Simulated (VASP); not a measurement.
Method: PBE GGA with D3 dispersion (Becke-Johnson damping), VASP's PBE PAW potentials (set 64) (plane waves; VASP).

The input files of a VASP run:

### POSCAR
```
PtS2 monolayer
1.0
  3.6768722922   0.0000000000   0.0000000000
 -1.8384361461   3.1842648932   0.0000000000
  0.0000000000   0.0000000000  18.3655376891
S Pt
2 1
Cart
  1.8384379845   1.0614205696   7.9418343225
 -0.0000018384   2.1228443236  10.4237033666
  0.0000000000   0.0000000000   9.1827688446
```

File KPOINTS:
```
Regular mesh
0
gamma
  12 12 1
0 0 0
```

INCAR:
```
SYSTEM  =  PtS2 monolayer
PREC  =  Accurate; ENCUT  =  400; LREAL  =  .FALSE.
LASPH  =  .TRUE.
EDIFF  =  1E-6; NELM  =  100; ALGO  =  Normal
LMAXMIX  =  6
ISMEAR  =  0; SIGMA  =  0.05
GGA  =  PE; IVDW  =  12
IBRION  =  2; NSW  =  30; ISIF  =  2
EDIFFG  =  -0.02
LWAVE  =  .FALSE.; LCHARG  =  .FALSE.
```

POTCAR, in this order: S Pt (PBE.64 set). Program: vasp_std.

The resulting files:

**OSZICAR**
```
       N       E                     dE             d eps       ncg     rms          rms(c)
DAV:   1     0.148179997669E+03    0.14818E+03   -0.69201E+03   570   0.889E+02
DAV:   2    -0.231128745525E+01   -0.15049E+03   -0.14586E+03   866   0.188E+02
DAV:   3    -0.164531382807E+02   -0.14142E+02   -0.14025E+02   731   0.706E+01
DAV:   4    -0.167099278469E+02   -0.25679E+00   -0.25642E+00   741   0.111E+01
DAV:   5    -0.167156485786E+02   -0.57207E-02   -0.57201E-02   774   0.158E+00    0.151E+01
DAV:   6    -0.156833457079E+02    0.10323E+01   -0.85802E+00   703   0.297E+01    0.108E+01
DAV:   7    -0.153610112148E+02    0.32233E+00   -0.19298E+00   647   0.149E+01    0.452E+00
DAV:   8    -0.153462962058E+02    0.14715E-01   -0.14777E-01   773   0.279E+00    0.116E+00
DAV:   9    -0.153386898386E+02    0.76064E-02   -0.23414E-02   766   0.168E+00    0.319E-01
DAV:  10    -0.153390187899E+02   -0.32895E-03   -0.37161E-03   766   0.434E-01    0.105E-01
DAV:  11    -0.153390593894E+02   -0.40600E-04   -0.10162E-04   773   0.104E-01    0.495E-02
DAV:  12    -0.153390655143E+02   -0.61249E-05   -0.21033E-05   759   0.391E-02    0.794E-03
DAV:  13    -0.153390671725E+02   -0.16582E-05   -0.20097E-06   630   0.117E-02    0.312E-03
DAV:  14    -0.153390688959E+02   -0.17234E-05   -0.44923E-07   586   0.504E-03    0.120E-03
DAV:  15    -0.153390702621E+02   -0.13662E-05   -0.12485E-07   600   0.210E-03    0.540E-04
DAV:  16    -0.153390723557E+02   -0.20936E-05   -0.24691E-07   607   0.235E-03    0.634E-04
DAV:  17    -0.153390732333E+02   -0.87765E-06   -0.49333E-08   635   0.119E-03
   1 F= -.16104853E+02 E0= -.16104853E+02  d E =-.161049E+02
       N       E                     dE             d eps       ncg     rms          rms(c)
DAV:   1    -0.153707893372E+02   -0.31717E-01   -0.34294E+00   570   0.107E+01    0.158E+00
DAV:   2    -0.153840147978E+02   -0.13225E-01   -0.16606E-01   724   0.268E+00    0.481E-01
DAV:   3    -0.153838298237E+02    0.18497E-03   -0.29312E-03   717   0.487E-01    0.314E-01
DAV:   4    -0.153838225875E+02    0.72363E-05   -0.89978E-04   731   0.275E-01    0.103E-01
DAV:   5    -0.153837896560E+02    0.32931E-04   -0.29385E-04   766   0.184E-01    0.301E-02
DAV:   6    -0.153837818105E+02    0.78456E-05   -0.31491E-05   794   0.405E-02    0.342E-02
DAV:   7    -0.153837817893E+02    0.21173E-07   -0.61765E-06   710   0.176E-02
   2 F= -.16154691E+02 E0= -.16154691E+02  d E =-.498389E-01
       N       E                     dE             d eps       ncg     rms          rms(c)
DAV:   1    -0.153835361008E+02    0.24571E-03   -0.27509E+00   570   0.958E+00    0.143E+00
DAV:   2    -0.153942293212E+02   -0.10693E-01   -0.13395E-01   745   0.239E+00    0.447E-01
DAV:   3    -0.153940834786E+02    0.14584E-03   -0.24222E-03   731   0.429E-01    0.286E-01
DAV:   4    -0.153940770382E+02    0.64404E-05   -0.70933E-04   738   0.234E-01    0.857E-02
DAV:   5    -0.153940578199E+02    0.19218E-04   -0.21491E-04   766   0.158E-01    0.288E-02
DAV:   6    -0.153940521739E+02    0.56460E-05   -0.22746E-05   752   0.353E-02    0.312E-02
DAV:   7    -0.153940538502E+02   -0.16763E-05   -0.51224E-06   695   0.155E-02    0.157E-02
DAV:   8    -0.153940586085E+02   -0.47582E-05   -0.21610E-06   581   0.947E-03    0.190E-03
DAV:   9    -0.153940620414E+02   -0.34329E-05   -0.48610E-07   607   0.492E-03    0.325E-03
DAV:  10    -0.153940652424E+02   -0.32010E-05   -0.23721E-07   572   0.259E-03    0.555E-04
DAV:  11    -0.153940698864E+02   -0.46440E-05   -0.87893E-07   552   0.299E-03    0.243E-03
DAV:  12    -0.153940705737E+02   -0.68733E-06   -0.93947E-08   635   0.141E-03
   3 F= -.16169397E+02 E0= -.16169397E+02  d E =-.645446E-01
```

### OUTCAR
```
------------------------ aborting loop because EDIFF is reached ----------------------------------------
 Edisp (eV)   -0.77533
  FORCE on cell =-STRESS in cart. coord.  units (eV):
  Direction    XX          YY          ZZ          XY          YZ          ZX
  --------------------------------------------------------------------------------------
  Total      -2.91413    -2.91413    -0.03486     0.00000     0.00000     0.00000
  in kB     -21.71344   -21.71344    -0.25975     0.00000     0.00000     0.00000
  external pressure =      -14.56 kB  Pullay stress =        0.00 kB
  volume of cell :      215.03
      direct lattice vectors                 reciprocal lattice vectors
     3.676872292  0.000000000  0.000000000     0.271970284  0.157022112  0.000000000
    -1.838436146  3.184264893  0.000000000     0.000000000  0.314044225  0.000000000
     0.000000000  0.000000000 18.365537689     0.000000000  0.000000000  0.054449808
 POSITION                                       TOTAL-FORCE (eV/Angst)
 -----------------------------------------------------------------------------------
      1.83844      1.06142      8.01782         0.000000      0.000000      0.001897
     -0.00000      2.12284     10.34771        -0.000000     -0.000000     -0.001897
      0.00000      0.00000      9.18277         0.000000      0.000000     -0.000000
 -----------------------------------------------------------------------------------
    total drift:                                0.000000     -0.000000      0.000000
  FREE ENERGIE OF THE ION-ELECTRON SYSTEM (eV)
  ---------------------------------------------------
  free  energy   TOTEN  =       -16.1693970565 eV

  energy  without entropy=      -16.1693970565  energy(sigma->0) =      -16.16939706

 reached required accuracy - stopping structural energy minimisation
```
(Selected blocks of OUTCAR.)

File CONTCAR:
```
PtS2 monolayer
   1.00000000000000
     3.6768722922000001    0.0000000000000000    0.0000000000000000
    -1.8384361461000001    3.1842648931999999    0.0000000000000000
     0.0000000000000000    0.0000000000000000   18.3655376891000017
  S               Pt
     2     1
Direct
     0.6666669999999968    0.3333330000000032    0.4365689488459438
     0.3333330000000032    0.6666669999999968    0.5634310511540561
     0.0000000000000000    0.0000000000000000    0.5000000000000000
```

The cell holds a wide vacuum, so values per volume refer to the whole cell.

The cell is a sheet with vacuum, built from a generated structure. It is stretched by 4% along both in-plane directions and held there while the atoms relax, so a large in-plane stress remains.
